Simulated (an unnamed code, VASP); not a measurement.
# GeBr2 in two plane-wave programs

Wanted: the spread between two codes on one cell, functional and k mesh. The cell is generated by rule, not measured, and may not be a known phase. The cell is taken from a series of VASP runs on this material, whose earlier steps may have relaxed, scaled or displaced it; both programs get it as it stands.

Calculated with the unnamed code; plane waves, with VASP 6.6.1 beside it; band structure at LDA, spin-orbit coupling and single point at LDA, spin-orbit coupling.

The structure was built from a prototype and need not be the compound's stable phase.

## (1) The structure

The structure is trigonal, space group P-3m1 (No. 164). Conventional cell: a = 3.804 Å, b = 3.804 Å, c = 6.406 Å, α = 90.00°, β = 90.00°, γ = 120.00°. Ge has 6 Br at 2.76 Å nearest. Nearest to Br lie 3 Ge at 2.76 Å. Farther neighbours and most contacts between anions are not listed.

## (2) VASP: band structure, LDA, spin-orbit coupling

The same path points are solved in both programs, so levels can be compared one by one.

Lines of VASP's logs that name or quote its potential files are left out.

Contents of INCAR:

```
SYSTEM = GeBr2
PREC = Accurate
ENCUT = 410
EDIFF = 1E-06
NELM = 100
ISMEAR = 0
SIGMA = 0.02
LREAL = .FALSE.
ALGO = Normal
GGA = CA
LNONCOLLINEAR = .TRUE.
MAGMOM = 0 0 0 0 0 0 0 0 0
NBANDS = 40
GGA_COMPAT = .FALSE.
LASPH = .TRUE.
LSORBIT = .TRUE.
LORBIT = 11
LWAVE = .FALSE.
LCHARG = .FALSE.
KPAR = 4
ISIF = 2
```

Contents of POSCAR:

```
GeBr2
1.0
    3.8042312600      0.0000000000      0.0000000000
   -1.9021156300      3.2945609130      0.0000000000
    0.0000000000      0.0000000000      6.4061400000
Ge Br
1 2
Direct
    0.0000000000      0.0000000000      0.0000000000
    0.3333333330      0.6666666670      0.2598882568
    0.6666666670      0.3333333330      0.7401117432
```

Contents of KPOINTS:

```
Automatic mesh
0
Gamma
8 8 4
0 0 0
```

Contents of KPOINTS_OPT:

```
Line mode
16
Line-mode
Reciprocal
  0.00000000   0.00000000   0.00000000 GAMMA
  0.50000000   0.00000000   0.00000000 M

  0.50000000   0.00000000   0.00000000 M
  0.33333333   0.33333333   0.00000000 K

  0.33333333   0.33333333   0.00000000 K
  0.00000000   0.00000000   0.00000000 GAMMA

  0.00000000   0.00000000   0.00000000 GAMMA
  0.00000000   0.00000000   0.50000000 A

  0.00000000   0.00000000   0.50000000 A
  0.50000000   0.00000000   0.50000000 L

  0.50000000   0.00000000   0.50000000 L
  0.33333333   0.33333333   0.50000000 H

  0.33333333   0.33333333   0.50000000 H
  0.00000000   0.00000000   0.50000000 A

  0.50000000   0.00000000   0.50000000 L
  0.50000000   0.00000000   0.00000000 M

  0.33333333   0.33333333   0.00000000 K
  0.33333333   0.33333333   0.50000000 H
```

Potentials, in the order of the species: Ge_d and Br (LDA family, release 64).

Run with:

```console
mpirun -np 4 vasp_ncl
```

Numbers of over 12 decimals in the logs are rounded to 6 here.

The log of the run:

```text
[banner, memory and clock lines left out]
running    4 mpi-ranks, on    1 nodes
 distrk:  each k-point on    1 cores,    4 groups
 distr:  one band on    1 cores,    1 groups

 POSCAR found type information on POSCAR GeBr
 POSCAR found :  2 types and       3 ions
 LDA part: xc-table for (Slater(with rela. corr.)+CA(PZ))
 , standard interpolation
 POSCAR, INCAR and KPOINTS ok, starting setup
 FFT: planning ... GRIDC
 FFT: planning ... GRID_SOFT
 FFT: planning ... GRID
 WAVECAR not read
 entering main loop
       N       E                     dE             d eps       ncg     rms          rms(c)
DAV:   1     0.258723574857E+03    0.25872E+03   -0.11067E+04  3688   0.209E+03
DAV:   2     0.332053744281E+02   -0.22552E+03   -0.21336E+03  3024   0.661E+02
DAV:   3    -0.882574918067E+01   -0.42031E+02   -0.41356E+02  3352   0.155E+02
DAV:   4    -0.111983130325E+02   -0.23726E+01   -0.23666E+01  3328   0.472E+01
DAV:   5    -0.112523493533E+02   -0.54036E-01   -0.54028E-01  3368   0.694E+00    0.582E+00
DAV:   6    -0.111186710379E+02    0.13368E+00   -0.17325E-01  3824   0.388E+00    0.367E+00
DAV:   7    -0.111144120728E+02    0.42590E-02   -0.80096E-02  3432   0.152E+00    0.121E+00
DAV:   8    -0.111134995377E+02    0.91254E-03   -0.45415E-03  3800   0.689E-01    0.496E-01
DAV:   9    -0.111134347700E+02    0.64768E-04   -0.97548E-04  3360   0.239E-01    0.109E-01
DAV:  10    -0.111134309666E+02    0.38034E-05   -0.11005E-04  3552   0.114E-01    0.240E-02
DAV:  11    -0.111134318027E+02   -0.83609E-06   -0.29598E-05  3192   0.403E-02    0.941E-03
DAV:  12    -0.111134320299E+02   -0.22728E-06   -0.19924E-06  3016   0.121E-02
   1 F= -.11113432E+02 E0= -.11113432E+02  d E =-.109270E-18  mag=    -0.0000     0.0000    -0.0000
 Start KPOINTS_OPT (optional k-point list driver)
k-point batch [1-35\144]
       N       E                     dE             ncg
DAV:   1    -0.694014220503E+03   -0.21708E+05     3776
DAV:   2    -0.853497806029E+04   -0.78410E+04     3008
DAV:   3    -0.996014913067E+04   -0.14252E+04     3336
DAV:   4    -0.100376902148E+05   -0.77541E+02     3368
DAV:   5    -0.100393931565E+05   -0.17029E+01     3368
DAV:   6    -0.100394449011E+05   -0.51745E-01     3600
DAV:   7    -0.100394468643E+05   -0.19632E-02     3472
DAV:   8    -0.100394469637E+05   -0.99416E-04     3712
DAV:   9    -0.100394469656E+05   -0.18325E-05     2112
DAV:  10    -0.100394469656E+05   -0.76123E-07     2184
[...]
k-point batch [141-144\144]
       N       E                     dE             ncg
DAV:   1     0.234844834588E+05   -0.36288E+04      448
DAV:   2     0.226067974234E+05   -0.87769E+03      344
DAV:   3     0.224426475209E+05   -0.16415E+03      352
DAV:   4     0.224329330819E+05   -0.97144E+01      384
DAV:   5     0.224327005565E+05   -0.23253E+00      384
DAV:   6     0.224326932044E+05   -0.73521E-02      408
DAV:   7     0.224326929585E+05   -0.24591E-03      384
DAV:   8     0.224326929425E+05   -0.15999E-04      440
DAV:   9     0.224326929421E+05   -0.39397E-06      256
```

From OUTCAR (step 2):

```text
ion  position               nearest neighbor table
   1  0.000  0.000  0.000-   2 2.76   3 2.76   2 2.76   3 2.76   3 2.76   2 2.76
   2  0.333  0.667  0.260-   1 2.76   1 2.76   1 2.76
   3  0.667  0.333  0.740-   1 2.76   1 2.76   1 2.76

  LATTYP: Found a hexagonal cell.
 ALAT       =     3.8042312600
 C/A-ratio  =     1.6839512538

 Subroutine GETGRP returns: Found 12 space group operations
 (whereof 12 operations were pure point group operations)

The static configuration has the point symmetry D_3d.

 Found     35 irreducible k-points:

   k-points           NKPTS =     35   k-points in BZ     NKDIM =     35   number of bands    NBANDS=     40

   dimension x,y,z NGX =    28 NGY =   28 NGZ =   42
   dimension x,y,z NGXF=    56 NGYF=   56 NGZF=   84

   ENCUT  =  410.0 eV  30.13 Ry    5.49 a.u.   6.28  6.28 10.58*2*pi/ulx,y,z

   NELECT =      28.0000    total number of electrons

 k-points in reciprocal lattice and weights: Automatic mesh
   0.00000000  0.00000000  0.00000000       0.004
   0.12500000  0.00000000  0.00000000       0.023
   0.25000000  0.00000000  0.00000000       0.023
   0.37500000  0.00000000  0.00000000       0.023
   0.50000000  0.00000000  0.00000000       0.012
   0.12500000  0.12500000  0.00000000       0.023
   0.25000000  0.12500000  0.00000000       0.047
   0.37500000  0.12500000  0.00000000       0.047
   0.25000000  0.25000000  0.00000000       0.023
[...]
0.25000000  0.25000000  0.50000000       0.023
   0.37500000  0.25000000  0.50000000       0.023

 average (electrostatic) potential at core
       1 -77.4891       2 -69.0848       3 -69.0848

 E-fermi :   2.4538

 k-point     1 :       0.0000    0.0000    0.0000
  band No.  band energies     occupation
    ...
     24       0.7430      1.00000
     25       0.7664      1.00000
     26       0.7664      1.00000
     27       0.9817      1.00000
     28       0.9817      1.00000
     29       4.6145      0.00000
     30       4.6145      0.00000
     31       5.5932      0.00000
     32       5.5932      0.00000
     33       5.8067      0.00000
    ...

 k-point     2 :       0.1250    0.0000    0.0000
  band No.  band energies     occupation
    ...
     24       0.4858      1.00000
     25       0.8135      1.00000
     26       0.8135      1.00000
     27       1.8465      1.00000
     28       1.8465      1.00000
     29       4.9942      0.00000
     30       4.9942      0.00000
     31       5.3867      0.00000
     32       5.3867      0.00000
     33       5.8297      0.00000
    ...

 k-point     3 :       0.2500    0.0000    0.0000
  band No.  band energies     occupation
    ...
     24       0.2967      1.00000
     25       0.7355      1.00000
     26       0.7355      1.00000
     27       1.9480      1.00000
     28       1.9480      1.00000
     29       4.8277      0.00000
     30       4.8277      0.00000
     31       5.9377      0.00000
     32       5.9377      0.00000
     33       6.0928      0.00000
    ...

  Total        0.7469867      0.7469867     -0.2922110     -0.0000000      0.0000000      0.0000000
  in kB       14.9060494     14.9060494     -5.8310431     -0.0000000      0.0000000      0.0000000
  external PRESSURE =       7.9936852 kB  Pullay stress =       0.0000000 kB

  energy-cutoff  :      410.00
  volume of cell :       80.29
      direct lattice vectors                 reciprocal lattice vectors
     3.804231260  0.000000000  0.000000000     0.262865197  0.151765292  0.000000000
    -1.902115630  3.294560913  0.000000000     0.000000000  0.303530585  0.000000000
     0.000000000  0.000000000  6.406140000     0.000000000  0.000000000  0.156100241

 POSITION                                       TOTAL-FORCE (eV/Angst)
 -----------------------------------------------------------------------------------
      0.00000      0.00000      0.00000         0.000000      0.000000      0.000000
     -0.00000      2.19637      1.66488        -0.000000      0.000000      0.006385
      1.90212      1.09819      4.74126         0.000000     -0.000000     -0.006385
 -----------------------------------------------------------------------------------
    total drift:                               -0.000000     -0.000000      0.000000

  FREE ENERGIE OF THE ION-ELECTRON SYSTEM (eV)
  ---------------------------------------------------
  free  energy   TOTEN  =       -11.1134320299 eV

  energy  without entropy=      -11.1134320299  energy(sigma->0) =      -11.11343203

 Spin-Orbit-Coupling matrix elements
 Ion:    1  E_soc:     -0.0140412
 Ion:    2  E_soc:     -0.0602018
 Ion:    3  E_soc:     -0.0602018

 total charge
# of ion       s       p       d       tot
------------------------------------------
    1        1.432   0.624  10.033  12.088
    2        1.625   3.183   0.021   4.830
    3        1.625   3.183   0.021   4.830
--------------------------------------------------
tot          4.681   6.990  10.076  21.747

 magnetization (x)
# of ion       s       p       d       tot
------------------------------------------
    1       -0.000   0.000   0.000  -0.000
    2        0.000   0.000   0.000   0.000
    3        0.000   0.000   0.000   0.000
--------------------------------------------------
tot         -0.000   0.000   0.000  -0.000

 magnetization (y)
# of ion       s       p       d       tot
------------------------------------------
    1        0.000   0.000   0.000   0.000
    2        0.000   0.000   0.000   0.000
    3        0.000   0.000   0.000   0.000
--------------------------------------------------
tot          0.000   0.000   0.000   0.000

 magnetization (z)
# of ion       s       p       d       tot
------------------------------------------
    1        0.000   0.000   0.000   0.000
    2        0.000   0.000   0.000   0.000
    3        0.000   0.000   0.000   0.000
--------------------------------------------------
tot          0.000   0.000   0.000   0.000

[... 3 further parts left out ...]
```

The run ends at a pressure of 0.80 GPa, with forces up to 0.0064 eV/Å.

## (3) the unnamed code: band structure, LDA, spin-orbit coupling

The unnamed code runs on its fully relativistic PAW (standard-fr) files.

The same cell, functional (in two slightly different forms), mesh and smearing now go to the unnamed code, which takes its cutoff from its data sets.

Contents of input.yaml:

```yaml
crystal:
  lattice:
    - [3.80423126, 0.0, 0.0]
    - [-1.90211563, 3.294560913, 0.0]
    - [0.0, 0.0, 6.40614]
  atoms:
    - { symbol: Ge, position: [0.0, 0.0, 0.0] }
    - { symbol: Br, position: [0.333333333, 0.666666667, 0.2598882568] }
    - { symbol: Br, position: [0.666666667, 0.333333333, 0.7401117432] }
hamiltonian:
  xc: lda
  pseudopotentials: { kind: paw_fr }
magnetization:
  noncollinear: true
  spin_orbit: true
kpoints:
  mp_grid: { grid: [8, 8, 4] }
  band_path:
    path:
      - [0.0, 0.0, 0.0]
      - [0.13333, 0.0, 0.0]
      - [0.3, 0.0, 0.0]
      - [0.46667, 0.0, 0.0]
      - [0.46667, 0.06667, 0.0]
      - [0.41111, 0.17778, 0.0]
      - [0.35556, 0.28889, 0.0]
      - [0.28889, 0.28889, 0.0]
      - [0.17778, 0.17778, 0.0]
      - [0.06667, 0.06667, 0.0]
      - [0.0, 0.0, 0.03333]
      - [0.0, 0.0, 0.2]
      - [0.0, 0.0, 0.36667]
      - [0.0, 0.0, 0.5]
      - [0.16667, 0.0, 0.5]
      - [0.3, 0.0, 0.5]
      - [0.46667, 0.0, 0.5]
      - [0.46667, 0.06667, 0.5]
      - [0.41111, 0.17778, 0.5]
      - [0.35556, 0.28889, 0.5]
      - [0.28889, 0.28889, 0.5]
      - [0.17778, 0.17778, 0.5]
      - [0.06667, 0.06667, 0.5]
      - [0.02222, 0.02222, 0.5]
      - [0.5, 0.0, 0.46667]
      - [0.5, 0.0, 0.3]
      - [0.5, 0.0, 0.13333]
      - [0.33333, 0.33333, 0.0]
      - [0.33333, 0.33333, 0.16667]
      - [0.33333, 0.33333, 0.33333]
      - [0.33333, 0.33333, 0.5]
    npoints: 1
scf:
  occupations: { method: gaussian, width: 0.02 }
  n_extra_bands: 14
output:
  forces: true
  stress: true
  eigenvalues: true
```

Run with:

```console
dft run input.yaml --threads 2 --pin off --max-ram 4608MiB --backend cpu --events-out ev --progress --plain --runs-dir out
```

The log of the run:

```text
scf.n_extra_bands = 14 over 28 filled bands (N_el = 28.0): the run solves 42 bands
Engine: dft, aarch64-unknown-linux-gnu
Pseudopotentials: kind: paw_fr
Pseudopotential: Ge, paw_fr, valence charge 14, recommended cutoff 420 eV (normal), Ge.paw#standard-fr
Pseudopotential: Br, paw_fr, valence charge 7, recommended cutoff 420 eV (normal), Br.paw#standard-fr
Functional definition: SPW92
  exchange = slater_x
  correlation = pw_c
non-collinear run that drives no moment, with spin-orbit: no starting moment large enough to seed its density (crystal.atoms[].spin), no starting occupations that ask for one, no magnetisation constraint and no magnetic field, so the semilocal B_xc is pinned to zero
Crystal: 3 atoms, lattice volume = 80.290 Å³
Basis set: ecut = 420 eV, 1557 PW (Γ)
Bands: 42, of which v1, the nominal top of the filled ones, is band 28 counted from 1 (27 counted from 0)
Symmetry: 12 space group operations + 12 with time reversal
Magnetic group: BNS 164.86 (UNI 1316), of the structure as read, at distance tolerance 4.3e-5 Å
k-points: 35 of 256
Projection manifold: j_resolved (fully-relativistic pseudo-atomic orbitals)
Non-local potential: Ge, projectors of the file, l = 0: 2, l = 1: 4, l = 2: 6, l = 3: 2
Non-local potential: Br, projectors of the file, l = 0: 2, l = 1: 4, l = 2: 4
PAW form: soft (Blöchl's): semilocal exchange-correlation on the pseudo side does not see the compensation charge
PAW frozen core: Ge, regenerated for the run's functional, and the local potential with it (the file was generated under x = pbe(κ = 0.804, μ = 0.219515), c = pbe(β = 0.066725))
PAW frozen core: Br, regenerated for the run's functional, and the local potential with it (the file was generated under x = pbe(κ = 0.804, μ = 0.219515), c = pbe(β = 0.066725))
PAW one-centre angular grid: Ge, 590 points (default); XC on 64 Gauss nodes
PAW one-centre angular grid: Br, 110 points (default); XC on 64 Gauss nodes
Initial density: superposition of atomic densities (chi_scale 0.1, normalization cell, long waves kept (reshape's long-wave potential 0.23 eV rms))
Initial wavefunctions: pseudopotential atomic-orbital guess
Functional: x = slater, c = lda
SCF iter   1: F=—  HF=-9606.685413 eV  |F-HF|=—  |Δ(HF+E_count)|=         —  Δρ=3.48e-2  dr2=3.38e0  dr2_m=0.00e0 (ungated)  ethr=3.10e-3  |M|=0.00e0 ∫|m|=0.00e0 μB  |m|>n=0.0e0 m-floor=0.0e0 τ_xc=0.0e0  β_m=0.30  ⟨swp⟩=9.1  Hψ=4018  notcnv=0  defer=30
preconditioner: auto → Resta (q_TF=auto, 2.289 Å⁻¹)  ε∞=3.2  [insulator: Δε(μ)=1.473 eV  Ē_g=11.977 eV  σ=0.020 eV  W_gap=1.00  n_scr=22 (ndim 8)  ℏωp=17.6 eV  f_vac=0.019  D(μ)=0.00/eV (n_scr^D=0)  ε∞_Penn≈3.2]
spin=Noncollinear: Resta preconditioning applied to the charge; magnetization (m_x, m_y, m_z) channels mix plain (no charge-response kernel on spin).
SCF iter   2: F=—  HF=-9605.998640 eV  |F-HF|=—  |Δ(HF+E_count)|=   6.87e-1  Δρ=1.77e-2  dr2=7.36e-1  dr2_m=0.00e0 (ungated)  ethr=3.10e-3  |M|=0.00e0 ∫|m|=0.00e0 μB  |m|>n=0.0e0 m-floor=0.0e0 τ_xc=0.0e0  β_m=0.42  ⟨swp⟩=3.7  Hψ=1490  notcnv=0  defer=260
SCF iter   3: F=—  HF=-9605.800884 eV  |F-HF|=—  |Δ(HF+E_count)|=   1.98e-1  Δρ=6.27e-3  dr2=3.65e-2  dr2_m=0.00e0 (ungated)  ethr=2.63e-3  |M|=0.00e0 ∫|m|=0.00e0 μB  |m|>n=0.0e0 m-floor=0.0e0 τ_xc=0.0e0  β_m=0.60  ⟨swp⟩=2.3  Hψ=874  notcnv=0  defer=260
SCF iter   4: F=—  HF=-9605.789192 eV  |F-HF|=—  |Δ(HF+E_count)|=   1.17e-2  Δρ=1.16e-3  dr2=1.19e-3  dr2_m=0.00e0 (ungated)  ethr=1.30e-4  |M|=0.00e0 ∫|m|=0.00e0 μB  |m|>n=0.0e0 m-floor=0.0e0 τ_xc=0.0e0  β_m=0.62  ⟨swp⟩=2.8  Hψ=1520  notcnv=0  defer=258
SCF iter   5: F=—  HF=-9605.789199 eV  |F-HF|=—  |Δ(HF+E_count)|=   7.72e-6  Δρ=3.85e-4  dr2=1.07e-4  dr2_m=0.00e0 (ungated)  ethr=4.24e-6  |M|=0.00e0 ∫|m|=0.00e0 μB  |m|>n=0.0e0 m-floor=0.0e0 τ_xc=0.0e0  β_m=0.75  ⟨swp⟩=2.0  Hψ=1096  notcnv=0  defer=258
SCF iter   6: F=—  HF=-9605.789256 eV  |F-HF|=—  |Δ(HF+E_count)|=   5.67e-5  Δρ=1.08e-4  dr2=9.39e-6  dr2_m=0.00e0 (ungated)  ethr=3.81e-7  |M|=0.00e0 ∫|m|=0.00e0 μB  |m|>n=0.0e0 m-floor=0.0e0 τ_xc=0.0e0  β_m=0.76  ⟨swp⟩=2.2  Hψ=979  notcnv=0  defer=258
SCF iter   7: F=—  HF=-9605.789256 eV  |F-HF|=—  |Δ(HF+E_count)|=   1.78e-7  Δρ=2.64e-5  dr2=6.28e-7  dr2_m=0.00e0 (ungated)  ethr=3.35e-8  |M|=0.00e0 ∫|m|=0.00e0 μB  |m|>n=0.0e0 m-floor=0.0e0 τ_xc=0.0e0  β_m=0.88  ⟨swp⟩=1.9  Hψ=816  notcnv=0  defer=258
SCF iter   8: F=-9605.789256 eV  HF=-9605.789256 eV  |F-HF|=2.43e-9  |Δ(HF+E_count)|=   5.21e-7  Δρ=5.34e-6  dr2=2.47e-8  dr2_m=0.00e0 (ungated)  ethr=3.57e-10  |M|=0.00e0 ∫|m|=0.00e0 μB  |m|>n=0.0e0 m-floor=0.0e0 τ_xc=0.0e0  ⟨swp⟩=13.1  Hψ=4127  notcnv=0
SCF 1 converged in 8 iterations: F = -9605.789256 eV  dr2 = 2.47e-8
  greatest PAW one-centre occupation: 0.998 electrons in one spin orbital (limit 2), on the Ge atom at site 0 (counted from 0), in its partial waves of l = 2
NSCF: frozen V_eff on 31 k-points
SCF converged after 8 iterations
Magnetization: |M| = 0.0000 μB,  M = (+0.0000, +0.0000, +0.0000) μB
Absolute magnetization: 0.0000 μB (∫|m|)
  site 0: m = (+0.0000, +0.0000, +0.0000) μB, |m| = 0.0000 μB  (R = 1.14 Å)
  site 1: m = (+0.0000, +0.0000, +0.0000) μB, |m| = 0.0000 μB  (R = 1.14 Å)
  site 2: m = (+0.0000, +0.0000, +0.0000) μB, |m| = 0.0000 μB  (R = 1.14 Å)
Free energy (F): -9605.789256 eV
Harris-Foulkes:  -9605.789256 eV  (|F-HF|=2.43e-9)
Internal energy: -9605.789256 eV  (E = F + TS)
E sigma→0 (E₀):  -9605.789256 eV
Fermi energy:    5.712489 eV
--- Per-component energies (eV) ---
  E_band       = -218.291216
  E_kinetic    = 377.330140
  E_local      = -3389.469585  (includes V_loc(G=0)·N_el)
  E_nonlocal   = 558.793617
  E_hartree    = 1418.204453
  E_xc         = -597.175762
  E_vxc        = -274.068350  (∫ρ·V_xc dr)
  E_paw        = -6256.213449  (= ΣΔE_a)
  E_vpaw       = -327.284567  (= ΣTr[D̂ρ^β])
  E_aug_tail   = 0.000341  (compensation charges beyond the density's cutoff)
  E_ewald      = -1719.586976
  E_core_change = 2.327964  (= ΣΔE_core)
  E_smearing   = -0.000000  (= −TS)
  E_closure    = -0.000000  (closes the sum)
  Σ components = -9605.789256   (vs F -9605.789256, Δ=0.00e0)
--- Forces (eV/Å), atoms counted from 1 ---
  atom   1  Ge     0.00000000     0.00000000     0.00000000
  atom   2  Br     0.00000000    -0.00000000    -0.01055679
  atom   3  Br     0.00000000     0.00000000     0.01055679
  max |Σ_I F_I| component: 1.85e-17 eV/Å
--- Stress (GPa, compression-positive) ---
        1.531341       0.000000      -0.000000
        0.000000       1.531341       0.000000
       -0.000000       0.000000      -0.539140
  P = ⅓ Tr σ = 0.8412 GPa (8.412 kbar)
--- Band table (eV; the first three rows and the last of 35) ---
  k-point 0: bands = [... 24 lower, 3.1936, 3.1936, 3.3949, 3.3949, 7.0359, 7.0359, 8.0187, 8.0187, ... 10 higher]
  k-point 1: bands = [... 24 lower, 3.2830, 3.2830, 4.2347, 4.2347, 6.8753, 6.8753, 7.9465, 7.9465, ... 10 higher]
  k-point 2: bands = [... 24 lower, 3.3292, 3.3292, 4.7499, 4.7499, 6.6751, 6.6751, 7.8770, 7.8770, ... 10 higher]
  k-point 34: bands = [... 24 lower, 2.7277, 2.7277, 4.2536, 4.2536, 7.6730, 7.6730, 7.7749, 7.7749, ... 10 higher]
```

Elapsed: 15 s, on 2 threads of Arm Neoverse V2, shared host; peak memory 0.53 GiB; 30 s of CPU time.

(Part 1 of 2 ends here.)

[Lines on the potential files, build, host, timing and source positions are cut from VASP's logs without a mark.]

[Logs are printed without paths, hosts, clocks, repeated set-up lines and the standing remarks that a program may print on its own settings, such as how far it seeks lower states.]

[Hosts, paths, dates, database ids (printed as entryN), source tags and the programs' standing remarks are cut or masked in the printed files.]
